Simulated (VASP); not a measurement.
Consider the following.

```
NaCl
1.0
    0.00000     2.83044     2.83044
    2.83044     0.00000     2.83044
    2.83044     2.83044     0.00000
Na Cl
1 1
Direct
  0.00000   0.00000   0.00000
  0.50000   0.50000   0.50000
```

The numbers are results of revTPSS meta-GGA, VASP's PBE PAW potentials (set 64) (plane waves; VASP), not measurements. Settings: 520 eV cut-off, 9×9×9 Γ-centred mesh, tetrahedra with Blöchl corrections, potentials Na_pv Cl.

Q: The job: NaCl (rock salt), 2 atoms, revTPSS, static run followed by bands along high-symmetry lines (Γ–X–U, K–Γ–L–W–X, 10 points a line), 520 eV, 9×9×9 Γ-centred mesh. Roughly how much core time does it take on a busy server core?

A: About 70 core-seconds (one run on a shared machine, a rough figure). It had 35 irreducible k-points on the mesh, besides those of the band lines, 11 bands, up to 1243 plane waves and 17 electronic steps.

The compound is NaCl in the rock salt structure. It was relaxed first.
